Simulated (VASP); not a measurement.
Computed with vdW-DF2, VASP's PBE PAW potentials (set 64) (plane waves; VASP 6.6.1).

The input files of a VASP run:

### KPOINTS
```
Automatic mesh
0
Gamma
11 11 6
0 0 0
```

File POSCAR:
```
Ho
1.0
  1.7900000000  -3.1003710000   0.0000000000
  1.7900000000   3.1003710000   0.0000000000
  0.0000000000   0.0000000000   5.6200000000
Ho
2
Direct
  0.3333330000   0.6666670000   0.2500000000
  0.6666670000   0.3333330000   0.7500000000
```

INCAR:
```
AGGAC  =  0.0
ALGO  =  Normal
EDIFF  =  1E-6
EDIFFG  =  -0.01
ENCUT  =  520
GGA  =  ML
IBRION  =  2
ISIF  =  3
ISMEAR  =  1
LASPH  =  T
LCHARG  =  F
LMAXMIX  =  6
LREAL  =  F
LUSE_VDW  =  T
LWAVE  =  F
NELM  =  100
NSW  =  60
PREC  =  Accurate
SIGMA  =  0.1
SYSTEM  =  Ho
ZAB_VDW  =  -1.8867
```

POTCAR, in this order: Ho_3 (PBE.64 set). Program: vasp_std.

What VASP printed:

File OSZICAR:
```
       N       E                     dE             d eps       ncg     rms          rms(c)
DAV:   1     0.916138886785E+02    0.91614E+02   -0.82559E+03  1876   0.128E+03
DAV:   2     0.219118879208E+01   -0.89423E+02   -0.87870E+02  2388   0.551E+02
DAV:   3    -0.247533690837E+01   -0.46665E+01   -0.44703E+01  2795   0.939E+01
DAV:   4    -0.270259811775E+01   -0.22726E+00   -0.22053E+00  2889   0.134E+01
DAV:   5    -0.270961094647E+01   -0.70128E-02   -0.69824E-02  2813   0.238E+00    0.227E+01
DAV:   6    -0.274501471017E+01   -0.35404E-01   -0.27398E-02  2835   0.201E+00    0.137E+01
DAV:   7    -0.276757717173E+01   -0.22562E-01   -0.51709E-02  2706   0.313E+00    0.350E-01
DAV:   8    -0.276793546314E+01   -0.35829E-03   -0.32621E-03  2640   0.612E-01    0.206E-01
DAV:   9    -0.276806457709E+01   -0.12911E-03   -0.21115E-04  2319   0.150E-01    0.271E-02
DAV:  10    -0.276806601773E+01   -0.14406E-05   -0.49284E-05  2824   0.826E-02    0.554E-02
DAV:  11    -0.276806821893E+01   -0.22012E-05   -0.65102E-06  2247   0.253E-02    0.382E-03
DAV:  12    -0.276806896899E+01   -0.75005E-06   -0.36522E-07  1433   0.101E-02
   1 F= -.27680690E+01 E0= -.27687041E+01  d E =-.276807E+01
       N       E                     dE             d eps       ncg     rms          rms(c)
DAV:   1    -0.296690171503E+01   -0.19883E+00   -0.35021E+00  2224   0.168E+01    0.257E+00
DAV:   2    -0.284457540138E+01    0.12233E+00   -0.34166E-01  2507   0.921E+00    0.112E+00
DAV:   3    -0.278507912819E+01    0.59496E-01   -0.12445E-01  2581   0.421E+00    0.378E-01
DAV:   4    -0.278396826031E+01    0.11109E-02   -0.10131E-02  2643   0.116E+00    0.273E-01
DAV:   5    -0.278390303447E+01    0.65226E-04   -0.93165E-04  2507   0.323E-01    0.320E-02
DAV:   6    -0.278388577998E+01    0.17254E-04   -0.84400E-05  2933   0.121E-01    0.149E-02
DAV:   7    -0.278388847327E+01   -0.26933E-05   -0.87339E-06  2743   0.315E-02    0.370E-03
DAV:   8    -0.278388931224E+01   -0.83896E-06   -0.44966E-07  1172   0.110E-02
   2 F= -.27838893E+01 E0= -.27851143E+01  d E =-.158203E-01
       N       E                     dE             d eps       ncg     rms          rms(c)
DAV:   1    -0.279310176703E+01   -0.92133E-02   -0.15277E-01  2295   0.360E+00    0.529E-01
DAV:   2    -0.278762664145E+01    0.54751E-02   -0.14130E-02  2417   0.175E+00    0.235E-01
DAV:   3    -0.278503383613E+01    0.25928E-02   -0.59518E-03  2581   0.912E-01    0.859E-02
DAV:   4    -0.278501957854E+01    0.14258E-04   -0.37761E-04  2479   0.223E-01    0.629E-02
DAV:   5    -0.278503332504E+01   -0.13747E-04   -0.44270E-05  2524   0.771E-02    0.598E-03
DAV:   6    -0.278503218285E+01    0.11422E-05   -0.19944E-06  1490   0.226E-02    0.326E-03
DAV:   7    -0.278503046377E+01    0.17191E-05   -0.21205E-06  1503   0.179E-02    0.215E-03
DAV:   8    -0.278503069600E+01   -0.23223E-06   -0.29806E-07   997   0.120E-02
   3 F= -.27850307E+01 E0= -.27862035E+01  d E =-.169617E-01
       N       E                     dE             d eps       ncg     rms          rms(c)
DAV:   1    -0.278707681593E+01   -0.20464E-02   -0.71757E-02  2384   0.242E+00    0.177E-01
DAV:   2    -0.278618007676E+01    0.89674E-03   -0.19347E-03  2620   0.559E-01    0.106E-01
DAV:   3    -0.278573070378E+01    0.44937E-03   -0.61271E-04  2924   0.224E-01    0.479E-02
DAV:   4    -0.278573463980E+01   -0.39360E-05   -0.79285E-05  2577   0.722E-02    0.234E-02
DAV:   5    -0.278573458440E+01    0.55402E-07   -0.25772E-06  1859   0.206E-02
   4 F= -.27857346E+01 E0= -.27870943E+01  d E =-.703888E-03
       N       E                     dE             d eps       ncg     rms          rms(c)
DAV:   1    -0.278795116556E+01   -0.22165E-02   -0.11086E-01  2369   0.301E+00    0.224E-01
DAV:   2    -0.278658765843E+01    0.13635E-02   -0.29907E-03  2656   0.694E-01    0.129E-01
DAV:   3    -0.278589320591E+01    0.69445E-03   -0.95265E-04  2932   0.280E-01    0.537E-02
DAV:   4    -0.278589975960E+01   -0.65537E-05   -0.12374E-04  2575   0.898E-02    0.279E-02
DAV:   5    -0.278589979857E+01   -0.38978E-07   -0.44472E-06  2313   0.257E-02
   5 F= -.27858998E+01 E0= -.27874423E+01  d E =-.869103E-03
       N       E                     dE             d eps       ncg     rms          rms(c)
DAV:   1    -0.278609406291E+01   -0.19430E-03   -0.83761E-03  2386   0.825E-01    0.627E-02
DAV:   2    -0.278598993848E+01    0.10412E-03   -0.23056E-04  2588   0.195E-01    0.352E-02
DAV:   3    -0.278593705693E+01    0.52882E-04   -0.73543E-05  2930   0.782E-02    0.144E-02
DAV:   4    -0.278593764328E+01   -0.58634E-06   -0.90401E-06  2277   0.241E-02
   6 F= -.27859376E+01 E0= -.27874377E+01  d E =-.906947E-03
```

File OUTCAR:
```
------------------------ aborting loop because EDIFF is reached ----------------------------------------
  FORCE on cell =-STRESS in cart. coord.  units (eV):
  Direction    XX          YY          ZZ          XY          YZ          ZX
  --------------------------------------------------------------------------------------
  Total       -0.0154835     -0.0154835     -0.0053364      0.0000000      0.0000000     -0.0000000
  in kB       -0.3811264     -0.3811264     -0.1313558      0.0000000      0.0000000     -0.0000000
  external PRESSURE =      -0.2978695 kB  Pullay stress =       0.0000000 kB
  volume of cell :       65.09
      direct lattice vectors                 reciprocal lattice vectors
     1.825730510 -3.162258063 -0.000000000     0.273862981 -0.158114863 -0.000000000
     1.825730510  3.162258063  0.000000000     0.273862981  0.158114863 -0.000000000
     0.000000000 -0.000000000  5.636989449     0.000000000 -0.000000000  0.177399658
 POSITION                                       TOTAL-FORCE (eV/Angst)
 -----------------------------------------------------------------------------------
      1.82573      1.05409      1.40925         0.000000     -0.000000      0.000000
      1.82573     -1.05409      4.22774        -0.000000      0.000000      0.000000
 -----------------------------------------------------------------------------------
    total drift:                               -0.000003      0.000095     -0.000011
  FREE ENERGIE OF THE ION-ELECTRON SYSTEM (eV)
  ---------------------------------------------------
  free  energy   TOTEN  =        -2.7859376433 eV

  energy  without entropy=       -2.7904379148  energy(sigma->0) =       -2.78743773

 reached required accuracy - stopping structural energy minimisation
```
(Selected blocks of OUTCAR.)

### CONTCAR
```
Ho
   1.00000000000000
     1.8257305103313932   -3.1622580625508299   -0.0000000000000000
     1.8257305103313932    3.1622580625508299    0.0000000000000000
     0.0000000000000000   -0.0000000000000000    5.6369894492678645
  Ho
     2
Direct
     0.3333330000000032    0.6666669999999968    0.2500000000000000
     0.6666669999999968    0.3333330000000032    0.7500000000000000
```

File OUTCAR:
```
 val. band max:        2.8518246495   @ k =   0.3636   0.0909   0.1667

 cond. band min:       2.9187405931   @ k =   0.4545   0.0909   0.3333


 Fermi energy:         2.9039510237

 k-point     1 :       0.0000    0.0000    0.0000
  band No.  band energies     occupation
      1     -21.4618      2.00000
      2     -20.9972      2.00000
      3     -20.9972      2.00000
      4     -20.8989      2.00000
      5     -20.8989      2.00000
      6     -20.8471      2.00000
      7      -2.2777      2.00000
      8       0.7657      2.00000
      9       4.1258     -0.00000
     10       4.6180     -0.00000
     11       4.6180     -0.00000
     12       5.1089      0.00000
     13       5.3091      0.00000

 k-point     2 :       0.0909    0.0000    0.0000
  band No.  band energies     occupation
      1     -21.4473      2.00000
      2     -21.0249      2.00000
      3     -21.0070      2.00000
      4     -20.9285      2.00000
      5     -20.9023      2.00000
      6     -20.8547      2.00000
      7      -2.0913      2.00000
      8       0.9457      2.00000
      9       3.8956     -0.00000
     10       4.2116     -0.00000
     11       4.7927     -0.00000
     12       5.0962      0.00000
     13       5.4104      0.00000

 k-point     3 :       0.1818    0.0000    0.0000
  band No.  band energies     occupation
      1     -21.4059      2.00000
      2     -21.0994      2.00000
      3     -21.0325      2.00000
      4     -21.0056      2.00000
      5     -20.9122      2.00000
      6     -20.8774      2.00000
      7      -1.5605      2.00000
      8       1.4160      2.00000
      9       3.3525     -0.00000
     10       3.5940     -0.00000
     11       4.6529     -0.00000
     12       5.1139      0.00000
     13       5.1423      0.00000

 k-point     4 :       0.2727    0.0000    0.0000
  band No.  band energies     occupation
      1     -21.3444      2.00000
      2     -21.1977      2.00000
      3     -21.1022      2.00000
...
```

The 4f electrons are frozen in the core of the lanthanide potential, so 4f levels and their magnetism are missing. Ho is a metal: bands cross the Fermi energy, and the small spacing between the printed band edges comes from the finite k-mesh. Energy and stress use the plane-wave basis of the starting cell.

The solid is elemental Ho in the hcp structure. This run relaxes it. Symmetry was kept, so distortions that lower it aren't found.
